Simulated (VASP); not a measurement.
OSZICAR of a VASP run on CaF₂ (fluorite):

OSZICAR:
```
       N       E                     dE             d eps       ncg     rms          rms(c)
DAV:   1     0.212578740952E+03    0.21258E+03   -0.13910E+04   512   0.154E+03
DAV:   2    -0.186529678476E+02   -0.23123E+03   -0.22848E+03   712   0.410E+02
DAV:   3    -0.284699778044E+02   -0.98170E+01   -0.98062E+01   560   0.991E+01
DAV:   4    -0.289155609544E+02   -0.44558E+00   -0.44535E+00   848   0.155E+01
DAV:   5    -0.289199985754E+02   -0.44376E-02   -0.44376E-02   568   0.147E+00    0.923E+00
DAV:   6    -0.190732118361E+02    0.98468E+01   -0.13493E+02   528   0.138E+02    0.113E+01
DAV:   7    -0.206479491327E+02   -0.15747E+01   -0.30453E+00   792   0.167E+01    0.878E+00
DAV:   8    -0.201938114155E+02    0.45414E+00   -0.30787E+00   632   0.148E+01    0.356E+00
DAV:   9    -0.205729583211E+02   -0.37915E+00   -0.27574E+00   672   0.179E+01    0.113E+00
DAV:  10    -0.206807439870E+02   -0.10779E+00   -0.65944E-01   512   0.108E+01    0.468E-01
DAV:  11    -0.208820620423E+02   -0.20132E+00   -0.22842E-01   800   0.594E+00    0.464E-01
DAV:  12    -0.208871043384E+02   -0.50423E-02   -0.97013E-02   688   0.282E+00    0.532E-01
DAV:  13    -0.208890824681E+02   -0.19781E-02   -0.13645E-02   712   0.104E+00    0.248E-01
DAV:  14    -0.208896173240E+02   -0.53486E-03   -0.11356E-02   600   0.910E-01    0.668E-02
DAV:  15    -0.208899101477E+02   -0.29282E-03   -0.74828E-04   664   0.382E-01    0.333E-02
DAV:  16    -0.208905199168E+02   -0.60977E-03   -0.18791E-04   632   0.206E-01    0.342E-02
DAV:  17    -0.208905510640E+02   -0.31147E-04   -0.90041E-05   568   0.907E-02    0.924E-03
DAV:  18    -0.208905635225E+02   -0.12458E-04   -0.21426E-05   712   0.335E-02    0.288E-03
DAV:  19    -0.208905636222E+02   -0.99674E-07   -0.28959E-06   512   0.160E-02
   1 F= -.20890564E+02 E0= -.20890564E+02  d E =-.208906E+02
       N       E                     dE             d eps       ncg     rms          rms(c)
DAV:   1    -0.210421308511E+02   -0.15157E+00   -0.40506E+00   616   0.210E+01    0.313E+00
DAV:   2    -0.208938785264E+02    0.14825E+00   -0.79858E-01   560   0.743E+00    0.787E-01
DAV:   3    -0.208935870315E+02    0.29149E-03   -0.35166E-02   752   0.237E+00    0.358E-01
DAV:   4    -0.208898532748E+02    0.37338E-02   -0.33885E-02   792   0.149E+00    0.149E-01
DAV:   5    -0.208938552389E+02   -0.40020E-02   -0.85548E-04   616   0.317E-01    0.129E-01
DAV:   6    -0.208934744243E+02    0.38081E-03   -0.56875E-04   632   0.215E-01    0.954E-02
DAV:   7    -0.208967409081E+02   -0.32665E-02   -0.21693E-03   512   0.449E-01    0.169E-02
DAV:   8    -0.208968468253E+02   -0.10592E-03   -0.14223E-04   672   0.112E-01    0.193E-02
DAV:   9    -0.208968461444E+02    0.68091E-06   -0.15611E-05   632   0.305E-02    0.101E-02
DAV:  10    -0.208968467806E+02   -0.63624E-06   -0.71042E-06   656   0.231E-02
   2 F= -.20896847E+02 E0= -.20896847E+02  d E =-.628316E-02
       N       E                     dE             d eps       ncg     rms          rms(c)
DAV:   1    -0.209013647002E+02   -0.45186E-02   -0.11575E-01   616   0.354E+00    0.534E-01
DAV:   2    -0.208969209201E+02    0.44438E-02   -0.23436E-02   536   0.128E+00    0.133E-01
DAV:   3    -0.208969719890E+02   -0.51069E-04   -0.10426E-03   768   0.400E-01    0.586E-02
DAV:   4    -0.208968909704E+02    0.81019E-04   -0.81541E-04   792   0.239E-01    0.217E-02
DAV:   5    -0.208969723711E+02   -0.81401E-04   -0.15077E-05   568   0.430E-02    0.198E-02
DAV:   6    -0.208969466300E+02    0.25741E-04   -0.40636E-05   624   0.558E-02    0.190E-02
DAV:   7    -0.208970943491E+02   -0.14772E-03   -0.10810E-04   512   0.959E-02    0.275E-03
DAV:   8    -0.208970975238E+02   -0.31747E-05   -0.48267E-06   616   0.223E-02    0.245E-03
DAV:   9    -0.208970979094E+02   -0.38559E-06   -0.19971E-07   256   0.412E-03
   3 F= -.20897098E+02 E0= -.20897098E+02  d E =-.653429E-02
```

Problem. Which electronic solver shows in the log?

Solution. It is blocked Davidson (ALGO = Normal, or the opening steps of other solvers). The INCAR had ALGO = Normal.

Problem. Can the final energy be trusted as converged?

Solution. The calculation finished and met its thresholds. It stopped with EDIFF = 1E-6, NELM = 100, NSW = 60 and EDIFFG = -0.02 after 3 ionic steps (revTPSS meta-GGA, plane waves, VASP's PBE PAW potentials (set 64)). Energy and stress use the plane-wave basis of the starting cell.

The compound is CaF2 in the fluorite structure. This run relaxes it. Symmetry was kept, so distortions that lower it aren't found. The start is the result of an earlier pass.
